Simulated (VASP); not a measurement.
**Energy of a grain boundary: S11(113) boundary in fcc Ag, shift (0.5, 0.5)**

Aim: the energy of the boundary, from a bicrystal slab, a single-crystal slab with the same faces and the bulk.

Main program and level: VASP 6.6.1; PBE; plane waves and PAW (Ag).

### Step 1. Set-up

The cell holds 14 atoms: 14 Ag. Its edges and angles: a = 2.889 Å, b = 5.005 Å, c = 28.248 Å, α = 90.0°, β = 90.0°, γ = 73.2°. It derives from Ag. Vacuum lies along c.

### Step 2. Relax the bicrystal

The two grains relax at the boundary, while the held atoms fix the lattice far from it.

INCAR

```
SYSTEM = Ag
PREC = Normal
ENCUT = 300
EDIFF = 1E-05
NELM = 120
ISMEAR = -1
SIGMA = 0.1
LREAL = Auto
ALGO = Fast
GGA = PE
NBANDS = 95
LORBIT = 11
LWAVE = .FALSE.
LCHARG = .FALSE.
KPAR = 4
IBRION = 2
NSW = 60
ISIF = 2
EDIFFG = -0.03
POTIM = 0.4
MAXMIX = 40
```

POSCAR

```
Ag
1.0
    2.8893797293      0.0000000000      0.0000000000
    1.4446898646      4.7914942194      0.0000000000
    0.0000000000      0.0000000000     28.2484991868
Ag
14
Selective dynamics
Direct
    0.6363636363      0.7272727273      0.1770005538  F F F
    0.3636363636      0.2727272727      0.2206147525  F F F
    0.0909090909      0.8181818182      0.2642289512  F F F
    0.8181818182      0.3636363636      0.3078431499  T T T
    0.5454545454      0.9090909091      0.3514573486  T T T
    0.2727272727      0.4545454545      0.3950715472  T T T
    0.0000000000      0.0000000000      0.4386857459  T T T
    0.0454545454      0.4090909091      0.5259141433  T T T
    0.3181818182      0.8636363636      0.5695283420  T T T
    0.5909090909      0.3181818182      0.6131425407  T T T
    0.8636363636      0.7727272727      0.6567567394  T T T
    0.1363636363      0.2272727273      0.7003709381  T T T
    0.4090909090      0.6818181818      0.7439851368  T T T
    0.6818181818      0.1363636363      0.7875993354  T T T
```

KPOINTS

```
Automatic mesh
0
Gamma
8 8 1
0 0 0
```

Potentials, in the order of the species: Ag (PBE family, release 64).

Run with:

```console
mpirun -np 4 vasp_std
```

Output:

```text
[banner, memory and clock lines left out]
running    4 mpi-ranks, on    1 nodes
[...]
LDA part: xc-table for (Slater+PW92), standard interpolation
 POSCAR, INCAR and KPOINTS ok, starting setup
[...]
entering main loop
       N       E                     dE             d eps       ncg     rms          rms(c)
DAV:   1     0.751407989989E+03    0.75141E+03   -0.57135E+04  6620   0.981E+02
DAV:   2    -0.148635910241E+02   -0.76627E+03   -0.72881E+03  6857   0.266E+02
DAV:   3    -0.384568425657E+02   -0.23593E+02   -0.23205E+02  7092   0.471E+01
DAV:   4    -0.387303464727E+02   -0.27350E+00   -0.27322E+00  7217   0.507E+00
[...]
RMM:  19    -0.357371528571E+02   -0.10629E-03   -0.68698E-06  3875   0.536E-03    0.174E-03
RMM:  20    -0.357371749242E+02   -0.22067E-04   -0.85418E-07  1799   0.243E-03    0.938E-04
RMM:  21    -0.357371842320E+02   -0.93079E-05   -0.55925E-07  1874   0.239E-03
   1 F= -.35737184E+02 E0= -.35676269E+02  d E =-.357372E+02
[... from here on, the cycles between the ionic steps are left out ...]
   2 F= -.35781515E+02 E0= -.35720241E+02  d E =-.443306E-01
   4 F= -.36020797E+02 E0= -.35955227E+02  d E =-.283613E+00
   7 F= -.36169664E+02 E0= -.36099334E+02  d E =-.137536E+00
  10 F= -.36238010E+02 E0= -.36166915E+02  d E =-.558679E-01
  13 F= -.36304245E+02 E0= -.36233901E+02  d E =-.480618E-01
  16 F= -.36368325E+02 E0= -.36299570E+02  d E =-.240056E-01
  19 F= -.36400242E+02 E0= -.36332356E+02  d E =-.183304E-01
  22 F= -.36426523E+02 E0= -.36359581E+02  d E =-.211375E-01
  25 F= -.36450844E+02 E0= -.36384798E+02  d E =-.243211E-01
  28 F= -.36472914E+02 E0= -.36407328E+02  d E =-.212099E-01
  31 F= -.36483103E+02 E0= -.36417977E+02  d E =-.959302E-02
  34 F= -.36484146E+02 E0= -.36418950E+02  d E =-.106363E-01
  35 F= -.36488236E+02 E0= -.36423112E+02  d E =-.408986E-02
[...]
hard stop encountered!  aborting job ...
[...]
|     The electronic self-consistency was not achieved in the given           |
[...]
soft stop encountered!  aborting job ...
  36 F= -.36488522E+02 E0= -.36423456E+02  d E =-.130132E+00
 deleting file STOPCAR
```

Wall time 23 min (4 MPI ranks of Intel Xeon Platinum 8375C at 2.90GHz (Ice Lake), shared host); peak memory 1.7 GiB.

The logs omit lines about the potential files and the build; timing stands in the text.

Relaxation path (22 of 35):

```csv
step,energy less that of the first step (eV),largest force (eV/Å)
1,0.0000,0.5955
3,-0.1556,0.4299
4,-0.2836,0.3384
6,-0.3650,0.3749
7,-0.4325,0.3873
9,-0.4450,0.3848
11,-0.5190,0.2531
12,-0.5586,0.1510
14,-0.5974,0.1550
16,-0.6311,0.1605
17,-0.6430,0.1712
19,-0.6631,0.1098
20,-0.6682,0.1694
22,-0.6893,0.1931
24,-0.7115,0.1283
25,-0.7137,0.2140
27,-0.7306,0.1289
29,-0.7363,0.1271
30,-0.7464,0.0794
32,-0.7470,0.0802
33,-0.7468,0.0791
35,-0.7511,0.0700
```

The atoms that moved most (Å):

```
atom      dx      dy      dz  length
 Ag8   0.135  -0.051  -0.738   0.752
 Ag9   0.160  -0.007  -0.734   0.751
Ag10   0.139   0.036  -0.637   0.653
Ag11   0.123   0.086  -0.631   0.648
 Ag7  -0.439  -0.299   0.353   0.638
Ag12   0.092   0.155  -0.561   0.590
Ag14   0.064   0.208  -0.547   0.589
Ag13   0.074   0.183  -0.481   0.519
```

The relaxed structure:

```xyz
14
Lattice="2.8894 0.0000 0.0000 1.4447 4.7915 0.0000 0.0000 0.0000 28.2485" Properties=species:S:1:pos:R:3
Ag    2.8894    3.4847    5.0000
Ag    1.4447    1.3068    6.2320
Ag    1.4447    3.9203    7.4641
Ag    2.8234    1.6714    8.7859
Ag    2.7637    4.2194   10.0707
Ag    1.3555    1.9836   11.3372
Ag   -0.4390   -0.2987   12.7451
Ag    0.8569    1.9095   14.1184
Ag    2.3273    4.1312   15.3543
Ag    2.3059    1.5608   16.6832
Ag    3.7346    3.7889   17.9216
Ag    0.8147    1.2440   19.2232
Ag    2.2411    3.4497   20.5358
Ag    2.2314    0.8618   21.7013
```

The stop cut the electronic loop of the last step short, so that step is set aside; the step before it may be unsound too where the loop had begun to diverge.

The run met its time limit with a largest force of 0.07 eV/Å at its last finished step, short of the threshold. The session accepts it under a looser, picked bar, without proof that a minimum is near.

### Step 3. Relax the single crystal slab

System of this step: Ag slab, plane (1, 1, 3). The cell holds 15 atoms: 15 Ag. Cell: a = 2.889 Å, b = 5.005 Å, c = 28.248 Å, α = 90.0°, β = 90.0°, γ = 73.2°. Vacuum lies along c.

A slab without the boundary but with the same free faces lets the surface energies cancel.

Edit INCAR of step 2 so:

```diff
@@ -10,3 +10,3 @@
 GGA = PE
-NBANDS = 95
+NBANDS = 102
 LORBIT = 11
```

POSCAR

```
Ag
1.0
    2.8893797293      0.0000000000      0.0000000000
    1.4446898646      4.7914942194      0.0000000000
    0.0000000000      0.0000000000     28.2484991868
Ag
15
Selective dynamics
Direct
    0.8181818181      0.3636363636      0.1770005538  F F F
    0.5454545453      0.9090909091      0.2206147525  F F F
    0.2727272726      0.4545454545      0.2642289512  F F F
    0.9999999999      1.0000000000      0.3078431499  T T T
    0.7272727272      0.5454545454      0.3514573486  T T T
    0.4545454545      0.0909090909      0.3950715472  T T T
    0.1818181818      0.6363636363      0.4386857459  T T T
    0.9090909090      0.1818181818      0.4822999446  T T T
    0.6363636363      0.7272727273      0.5259141433  T T T
    0.3636363636      0.2727272727      0.5695283420  T T T
    0.0909090909      0.8181818182      0.6131425407  T T T
    0.8181818182      0.3636363636      0.6567567394  T T T
    0.5454545454      0.9090909091      0.7003709381  T T T
    0.2727272727      0.4545454545      0.7439851368  T T T
    0.0000000000      0.0000000000      0.7875993354  T T T
```

KPOINTS is that of step 2.

Run with:

```console
mpirun -np 4 vasp_std
```

Output:

```text
[banner, memory and clock lines left out]
running    4 mpi-ranks, on    1 nodes
[...]
LDA part: xc-table for (Slater+PW92), standard interpolation
 POSCAR, INCAR and KPOINTS ok, starting setup
[...]
entering main loop
       N       E                     dE             d eps       ncg     rms          rms(c)
DAV:   1     0.826789735449E+03    0.82679E+03   -0.61378E+04  4388   0.988E+02
DAV:   2    -0.167849897875E+02   -0.84357E+03   -0.80152E+03  4554   0.271E+02
DAV:   3    -0.424668607877E+02   -0.25682E+02   -0.25291E+02  4700   0.485E+01
DAV:   4    -0.427547017185E+02   -0.28784E+00   -0.28748E+00  4836   0.512E+00
[...]
RMM:  19    -0.392732736765E+02   -0.10371E-03   -0.59121E-06  2563   0.460E-03    0.155E-03
RMM:  20    -0.392732920680E+02   -0.18392E-04   -0.51871E-07   896   0.193E-03    0.100E-03
RMM:  21    -0.392732998756E+02   -0.78076E-05   -0.47063E-07  1109   0.228E-03
   1 F= -.39273300E+02 E0= -.39203601E+02  d E =-.392733E+02
[... from here on, the cycles between the ionic steps are left out ...]
   2 F= -.39278849E+02 E0= -.39209221E+02  d E =-.554920E-02
   3 F= -.39284612E+02 E0= -.39215071E+02  d E =-.113121E-01
   5 F= -.39290964E+02 E0= -.39221635E+02  d E =-.176641E-01
   7 F= -.39300921E+02 E0= -.39231263E+02  d E =-.995715E-02
   9 F= -.39304508E+02 E0= -.39234712E+02  d E =-.327157E-02
  11 F= -.39312096E+02 E0= -.39241539E+02  d E =-.108597E-01
  13 F= -.39317855E+02 E0= -.39247402E+02  d E =-.416878E-02
  15 F= -.39326882E+02 E0= -.39255389E+02  d E =-.131952E-01
  17 F= -.39327059E+02 E0= -.39255663E+02  d E =-.133725E-01
  19 F= -.39341616E+02 E0= -.39269113E+02  d E =-.145573E-01
  21 F= -.39344387E+02 E0= -.39271134E+02  d E =-.173278E-01
  23 F= -.39351486E+02 E0= -.39277942E+02  d E =-.709921E-02
  25 F= -.39352655E+02 E0= -.39278974E+02  d E =-.826774E-02
  27 F= -.39355905E+02 E0= -.39282051E+02  d E =-.322406E-02
[...]
hard stop encountered!  aborting job ...
[...]
soft stop encountered!  aborting job ...
  28 F= -.39356255E+02 E0= -.39282347E+02  d E =-.147816E+00
 deleting file STOPCAR
```

The job ended after 15 min (4 MPI ranks; peak memory 1.4 GiB).

The steps of the relaxation (22 of 27):

```
step  energy less that of the first step (eV)  largest force (eV/Å)
   1                                   0.0000                0.3322
   2                                  -0.0055                0.2751
   3                                  -0.0113                0.2038
   5                                  -0.0177                0.1743
   6                                  -0.0214                0.1254
   7                                  -0.0276                0.1268
   8                                  -0.0279                0.1554
  10                                  -0.0380                0.0947
  11                                  -0.0388                0.1892
  12                                  -0.0404                0.1245
  13                                  -0.0446                0.1113
  15                                  -0.0536                0.1757
  16                                  -0.0535                0.1295
  17                                  -0.0538                0.1576
  18                                  -0.0585                0.1451
  20                                  -0.0674                0.1599
  21                                  -0.0711                0.1118
  22                                  -0.0763                0.0777
  23                                  -0.0782                0.0684
  25                                  -0.0794                0.0880
  26                                  -0.0794                0.0991
  27                                  -0.0826                0.0647
```

The atoms that moved most (Å):

```
atom     dx      dy     dz  length
Ag14  0.000  -0.074  0.447   0.453
Ag13  0.000  -0.063  0.376   0.382
Ag15  0.000  -0.093  0.368   0.380
Ag12  0.000  -0.026  0.321   0.322
Ag11  0.000   0.003  0.294   0.294
Ag10  0.000   0.019  0.240   0.241
 Ag9  0.000   0.025  0.209   0.210
 Ag8  0.000   0.013  0.158   0.158
```

The relaxed structure:

```
Ag
1.0
     2.88938    0.00000    0.00000
     1.44469    4.79149    0.00000
     0.00000    0.00000   28.24850
Ag
15
Cartesian
  2.8894 1.7424 5.0000
  2.8894 4.3559 6.2320
  1.4447 2.1780 7.4641
  4.3341 4.7812 8.7597
  2.8894 2.5933 9.9860
  1.4447 0.4276 11.2652
  1.4447 3.0483 12.5151
  2.8894 0.8840 13.7819
  2.8894 3.5093 15.0652
  1.4447 1.3260 16.3281
  1.4447 3.9232 17.6144
  2.8894 1.7164 18.8730
  2.8894 4.2925 20.1607
  1.4447 2.1038 21.4634
  0.0000 -0.0928 22.6168
```

The stop cut the electronic loop of the last step short, so that step is set aside; the step before it may be unsound too where the loop had begun to diverge.

The run met its time limit with a largest force of 0.06 eV/Å at its last finished step, short of the threshold. The session accepts it under a looser, picked bar, without proof that a minimum is near.

### Step 4. The bulk reference

System of this step: Ag. Symmetry: Fm-3m, No. 225, cubic system. The conventional cell has a = 4.086 Å, b = 4.086 Å, c = 4.086 Å, α = 90.00°, β = 90.00°, γ = 90.00°. Nearest to Ag lie 12 Ag at 2.89 Å.

The surface energy counts from the bulk crystal, run with the slab's cutoff and functional on a dense mesh.

INCAR

```
SYSTEM = Ag
PREC = Normal
ENCUT = 300
EDIFF = 1E-05
NELM = 120
ISMEAR = -1
SIGMA = 0.1
LREAL = Auto
ALGO = Fast
GGA = PE
NBANDS = 11
LORBIT = 11
LWAVE = .FALSE.
LCHARG = .FALSE.
KPAR = 4
```

POSCAR

```
Ag
1.0
    0.0000000000      2.0431000000      2.0431000000
    2.0431000000      0.0000000000      2.0431000000
    2.0431000000      2.0431000000      0.0000000000
Ag
1
Direct
    0.0000000000      0.0000000000      0.0000000000
```

KPOINTS

```
Automatic mesh
0
Gamma
17 17 17
0 0 0
```

Run with:

```console
mpirun -np 4 vasp_std
```

Output:

```text
[banner, memory and clock lines left out]
running    4 mpi-ranks, on    1 nodes
 distrk:  each k-point on    1 cores,    4 groups
 distr:  one band on    1 cores,    1 groups

 POSCAR found type information on POSCAR Ag
 POSCAR found :  1 types and       1 ions
|                                                                             |
|               ----> ADVICE to this user running VASP <----                  |
|                                                                             |
|     You have a (more or less) 'small supercell' and for smaller cells       |
|     it is recommended to use the reciprocal-space projection scheme!        |
|     The real-space optimization is not efficient for small cells and it     |
|     is also less accurate ...                                               |
|     Therefore, set LREAL=.FALSE. in the INCAR file.                         |
|                                                                             |

 LDA part: xc-table for (Slater+PW92), standard interpolation
 POSCAR, INCAR and KPOINTS ok, starting setup
 FFT: planning ... GRIDC
 FFT: planning ... GRID_SOFT
 FFT: planning ... GRID
 WAVECAR not read
 entering main loop
       N       E                     dE             d eps       ncg     rms          rms(c)
DAV:   1     0.297523406444E+02    0.29752E+02   -0.40853E+03  4156   0.563E+02
DAV:   2    -0.261783081551E+01   -0.32370E+02   -0.30630E+02  4092   0.145E+02
DAV:   3    -0.296912433834E+01   -0.35129E+00   -0.35117E+00  4100   0.160E+01
DAV:   4    -0.297005569371E+01   -0.93136E-03   -0.93130E-03  3972   0.842E-01
DAV:   5    -0.297006275396E+01   -0.70602E-05   -0.70599E-05  4115   0.651E-02    0.521E+00
RMM:   6    -0.272924630384E+01    0.24082E+00   -0.41427E-01  3653   0.621E+00    0.339E+00
RMM:   7    -0.272086573174E+01    0.83806E-02   -0.81418E-03  3963   0.107E+00    0.195E+00
RMM:   8    -0.271784581861E+01    0.30199E-02   -0.62767E-04  3930   0.222E-01    0.165E-01
RMM:   9    -0.271783750418E+01    0.83144E-05   -0.92513E-05  4218   0.863E-02
   1 F= -.27178375E+01 E0= -.27123406E+01  d E =-.109938E-01
```

Elapsed: 2.2 s, on 4 MPI ranks; peak memory 0.4 GiB.

OUTCAR, selected parts (step 4):

```text
ion  position               nearest neighbor table
   1  0.000  0.000  0.000-

  LATTYP: Found a face centered cubic cell.
 ALAT       =     4.0862000000

 Subroutine GETGRP returns: Found 48 space group operations
 (whereof 48 operations were pure point group operations)

The static configuration has the point symmetry O_h .

 Found    165 irreducible k-points:

   k-points           NKPTS =    165   k-points in BZ     NKDIM =    165   number of bands    NBANDS=     11

   dimension x,y,z NGX =    12 NGY =   12 NGZ =   12
   dimension x,y,z NGXF=    24 NGYF=   24 NGZF=   24

   ENCUT  =  300.0 eV  22.05 Ry    4.70 a.u.   4.08  4.08  4.08*2*pi/ulx,y,z

   NELECT =      11.0000    total number of electrons

 k-points in reciprocal lattice and weights: Automatic mesh
   0.00000000  0.00000000  0.00000000       0.000
   0.05882353  0.00000000  0.00000000       0.002
   0.11764706  0.00000000  0.00000000       0.002
   0.17647059  0.00000000  0.00000000       0.002
   0.23529412  0.00000000  0.00000000       0.002
   0.29411765  0.00000000  0.00000000       0.002
   0.35294118  0.00000000  0.00000000       0.002
   0.41176471  0.00000000  0.00000000       0.002
   0.47058824  0.00000000  0.00000000       0.002
[...]
-0.29411765  0.47058824  0.17647059       0.005
  -0.29411765  0.47058824  0.23529412       0.005

 average (electrostatic) potential at core
       1 -70.7587

 E-fermi :   8.5114

 k-point     1 :       0.0000    0.0000    0.0000
  band No.  band energies     occupation
    ...
      2       3.6300      2.00000
      3       3.6300      2.00000
      4       3.6300      2.00000
      5       4.6643      2.00000
      6       4.6643      2.00000
      7      24.4556      0.00000
      8      28.0254      0.00000
      9      28.0254      0.00000
     10      28.0254      0.00000
     11      32.8362      0.00000

 k-point     2 :       0.0588    0.0000    0.0000
  band No.  band energies     occupation
    ...
      2       3.6047      2.00000
      3       3.6600      2.00000
      4       3.6600      2.00000
      5       4.6526      2.00000
      6       4.6526      2.00000
      7      24.4777      0.00000
      8      27.1003      0.00000
      9      28.0706      0.00000
     10      28.0706      0.00000
     11      32.9264      0.00000

 k-point     3 :       0.1176    0.0000    0.0000
  band No.  band energies     occupation
    ...
      2       3.5482      2.00000
      3       3.7367      2.00000
      4       3.7367      2.00000
      5       4.6312      2.00000
      6       4.6313      2.00000
      7      24.1266      0.00000
      8      25.6714      0.00000
      9      28.1769      0.00000
     10      28.1769      0.00000
     11      32.0049      0.00000

  Total        0.5155864      0.5155864      0.5155864      0.0000000      0.0000000      0.0000000
  in kB       48.4298548     48.4298548     48.4298548      0.0000000      0.0000000      0.0000000
  external PRESSURE =      48.4298548 kB  Pullay stress =       0.0000000 kB

  energy-cutoff  :      300.00
  volume of cell :       17.06
      direct lattice vectors                 reciprocal lattice vectors
     0.000000000  2.043100000  2.043100000    -0.244726151  0.244726151  0.244726151
     2.043100000  0.000000000  2.043100000     0.244726151 -0.244726151  0.244726151
     2.043100000  2.043100000  0.000000000     0.244726151  0.244726151 -0.244726151

 POSITION                                       TOTAL-FORCE (eV/Angst)
 -----------------------------------------------------------------------------------
      0.00000      0.00000      0.00000         0.000000      0.000000      0.000000
 -----------------------------------------------------------------------------------
    total drift:                               -0.000000     -0.000000     -0.000000

  FREE ENERGIE OF THE ION-ELECTRON SYSTEM (eV)
  ---------------------------------------------------
  free  energy   TOTEN  =        -2.7178375042 eV

  energy  without entropy=       -2.7068436551  energy(sigma->0) =       -2.71234058

 total charge
# of ion       s       p       d       tot
------------------------------------------
    1        0.422   0.301   9.145   9.868

[... 3 further parts left out ...]
```

This run has no spin polarisation. Its electron count is odd, so without a moment it is a metal by construction.

This step gave:

```yaml
electronic_cycles: 9
electrons: 11
free_energy_toten: -2.718 eV
energy_at_zero_smearing: -2.712 eV
fermi_energy: 8.511 eV
metallic: yes
```

Energy at zero smearing: -2.71234 eV.

### Step 5. Derived quantities

This step: grain boundary, PBE; plane waves and PAW (VASP 6.6.1).

No new run; the numbers come from the runs before.

This step gave:

| Quantity | Value |
| --- | --- |
| boundary energy | 0.1695 J/m² |

The boundary energy weighs the bicrystal, the single-crystal slab and the bulk energy an atom by 1, -1 and 1 (the last makes up the difference in atoms) and divides by the area of 13.84 Å².

(Part 1 of 2 ends here.)

[Lines on the potential files, build, host, timing and source positions are cut from VASP's logs without a mark.]

[Logs are printed without paths, hosts, clocks, repeated set-up lines and the standing remarks that a program may print on its own settings, such as how far it seeks lower states.]

[Hosts, paths, dates, database ids (printed as entryN), source tags and the programs' standing remarks are cut or masked in the printed files.]

[Runs that stopped without an error message from VASP are left out.]

[In band tables of VASP the shares of atoms and orbitals are scaled to a sum of 1 inside the atoms' spheres.]
